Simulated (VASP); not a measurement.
Here is the system:

```
In32HP32
1.0
   11.99952     0.00000     0.00000
    0.00000    11.99952     0.00000
    0.00000     0.00000    11.99952
In P H
32 32 1
Direct
  0.50000   0.00000   0.00000
  0.75000   0.25000   0.00000
  0.75000   0.00000   0.25000
  0.00000   0.00000   0.00000
  0.25000   0.25000   0.00000
  0.50000   0.50000   0.00000
  0.75000   0.75000   0.00000
  0.25000   0.00000   0.25000
  0.50172   0.25419   0.25117
  0.75000   0.50000   0.25000
  0.50000   0.00000   0.50000
  0.75000   0.25000   0.50000
  0.75000   0.00000   0.75000
  0.00000   0.50000   0.00000
  0.25000   0.75000   0.00000
  0.00000   0.25000   0.25000
  0.24965   0.50037   0.25065
  0.50000   0.75000   0.25000
  0.00000   0.00000   0.50000
  0.24593   0.24669   0.49783
  0.49822   0.50034   0.49671
  0.75000   0.75000   0.50000
  0.25000   0.00000   0.75000
  0.50000   0.25000   0.75000
  0.75000   0.50000   0.75000
  0.00000   0.75000   0.25000
  0.00000   0.50000   0.50000
  0.25000   0.75000   0.50000
  0.00000   0.25000   0.75000
  0.25000   0.50000   0.75000
  0.50000   0.75000   0.75000
  0.00000   0.75000   0.75000
  0.62500   0.12500   0.12500
  0.87500   0.37500   0.12500
  0.87500   0.12500   0.37500
  0.12500   0.12500   0.12500
  0.37733   0.37542   0.12209
  0.62500   0.62500   0.12500
  0.87500   0.87500   0.12500
  0.37790   0.12590   0.37462
  0.62090   0.37193   0.37624
  0.87500   0.62500   0.37500
  0.62500   0.12500   0.62500
  0.87500   0.37500   0.62500
  0.87500   0.12500   0.87500
  0.12500   0.62500   0.12500
  0.37500   0.87500   0.12500
  0.12557   0.37509   0.37506
  0.37104   0.62243   0.37298
  0.62500   0.87500   0.37500
  0.12500   0.12500   0.62500
  0.37802   0.37083   0.62180
  0.62500   0.62500   0.62500
  0.87500   0.87500   0.62500
  0.37500   0.12500   0.87500
  0.62500   0.37500   0.87500
  0.87500   0.62500   0.87500
  0.12500   0.87500   0.37500
  0.12500   0.62500   0.62500
  0.37500   0.87500   0.62500
  0.12500   0.37500   0.87500
  0.37500   0.62500   0.87500
  0.62500   0.87500   0.87500
  0.12500   0.87500   0.87500
  0.37315   0.37346   0.37727
```
Cell charge -1.

The numbers are results of PBE GGA, VASP's PBE PAW potentials (set 64) (plane waves; VASP), not measurements. Run with PREC = Normal, LREAL = Auto, ISYM = 0, NELECT = 258.0, EDIFF = 1E-5, 400 eV cut-off, 1×1×1 Γ-centred mesh, Gaussian smearing of 0.050 eV, potentials In P H.

The cell is charged, with a uniform compensating background. The supercell is sampled at Γ alone, which is coarse: total energies, pressure and levels can be off, energies of defects by several tenths of an eV.

**Question.** The ions are relaxed. Predict the relaxed structure.

**Answer.** 
```
In32HP32
1.0
   11.99952     0.00000     0.00000
    0.00000    11.99952     0.00000
    0.00000     0.00000    11.99952
In P H
32 32 1
Direct
  0.50094   0.00093   0.00094
  0.74894   0.24902   0.00086
  0.74885   0.00100   0.24903
  0.00032   0.00005   0.00021
  0.24976   0.24961   0.99796
  0.50035   0.50044   0.99777
  0.75009   0.75005   0.00028
  0.24977   0.99785   0.24947
  0.49263   0.25745   0.25710
  0.75181   0.50029   0.24962
  0.50037   0.99797   0.50004
  0.75181   0.24965   0.50030
  0.74986   0.99982   0.75014
  0.00083   0.50099   0.00070
  0.24893   0.74876   0.00089
  0.99784   0.24954   0.24947
  0.25701   0.49230   0.25696
  0.50014   0.75164   0.24959
  0.00077   0.00078   0.50111
  0.25749   0.25720   0.49183
  0.49174   0.49207   0.49218
  0.74894   0.74876   0.50098
  0.24898   0.00090   0.74889
  0.50027   0.24961   0.75175
  0.74875   0.50109   0.74862
  0.00103   0.74900   0.24897
  0.99820   0.50026   0.50025
  0.24955   0.75182   0.50011
  0.00108   0.24884   0.74892
  0.24971   0.50010   0.75173
  0.50104   0.74898   0.74880
  0.00008   0.74959   0.75012
  0.62161   0.12831   0.12823
  0.87481   0.37498   0.12347
  0.87478   0.12354   0.37499
  0.12547   0.12534   0.12523
  0.37503   0.37508   0.11985
  0.62464   0.62462   0.12515
  0.87508   0.87520   0.12519
  0.37520   0.11991   0.37455
  0.62970   0.37505   0.37492
  0.87508   0.62626   0.37491
  0.62467   0.12510   0.62462
  0.87502   0.37491   0.62625
  0.87515   0.12493   0.87506
  0.12807   0.62152   0.12806
  0.37497   0.87468   0.12342
  0.11988   0.37478   0.37473
  0.37459   0.62963   0.37466
  0.62637   0.87468   0.37479
  0.12833   0.12820   0.62151
  0.37461   0.37452   0.62974
  0.62120   0.62142   0.62125
  0.87479   0.87454   0.62507
  0.37501   0.12349   0.87483
  0.62639   0.37497   0.87470
  0.87457   0.62478   0.87481
  0.12350   0.87507   0.37488
  0.12531   0.62460   0.62464
  0.37497   0.87492   0.62613
  0.12360   0.37488   0.87484
  0.37500   0.62634   0.87458
  0.62475   0.87478   0.87515
  0.12507   0.87483   0.87504
  0.37430   0.37441   0.37559
```
Cell charge -1.

**Question.** How much energy does the relaxation gain?

**Answer.** The energy (σ→0) changes by -5.3 meV/atom, in 12 ionic steps.

```json
[
 {"step": "1", "E(σ→0) (eV)": "-261.2282", "max force (eV/Å)": "1.030", "pressure (GPa)": "1.19", "volume (Å³)": "1727.79"},
 {"step": "2", "E(σ→0) (eV)": "-261.4063", "max force (eV/Å)": "0.480", "pressure (GPa)": "1.16", "volume (Å³)": "1727.79"},
 {"step": "3", "E(σ→0) (eV)": "-261.4361", "max force (eV/Å)": "0.330", "pressure (GPa)": "1.14", "volume (Å³)": "1727.79"},
 {"step": "4", "E(σ→0) (eV)": "-261.4732", "max force (eV/Å)": "0.238", "pressure (GPa)": "1.13", "volume (Å³)": "1727.79"},
 {"step": "5", "E(σ→0) (eV)": "-261.5068", "max force (eV/Å)": "0.211", "pressure (GPa)": "1.10", "volume (Å³)": "1727.79"},
 {"step": "6", "E(σ→0) (eV)": "-261.5415", "max force (eV/Å)": "0.113", "pressure (GPa)": "1.10", "volume (Å³)": "1727.79"},
 {"step": "7", "E(σ→0) (eV)": "-261.5574", "max force (eV/Å)": "0.131", "pressure (GPa)": "1.05", "volume (Å³)": "1727.79"},
 {"step": "8", "E(σ→0) (eV)": "-261.5702", "max force (eV/Å)": "0.063", "pressure (GPa)": "0.98", "volume (Å³)": "1727.79"},
 {"step": "9", "E(σ→0) (eV)": "-261.5702", "max force (eV/Å)": "0.062", "pressure (GPa)": "0.99", "volume (Å³)": "1727.79"},
 {"step": "10", "E(σ→0) (eV)": "-261.5722", "max force (eV/Å)": "0.032", "pressure (GPa)": "1.00", "volume (Å³)": "1727.79"},
 {"step": "11", "E(σ→0) (eV)": "-261.5723", "max force (eV/Å)": "0.031", "pressure (GPa)": "1.00", "volume (Å³)": "1727.79"},
 {"step": "12", "E(σ→0) (eV)": "-261.5729", "max force (eV/Å)": "0.026", "pressure (GPa)": "1.00", "volume (Å³)": "1727.79"}
]
```

The cell is a supercell with a defect, built from InP (zinc blende): H_i, charge -1. The run is not spin-polarised, so no state with unpaired spins was tried.
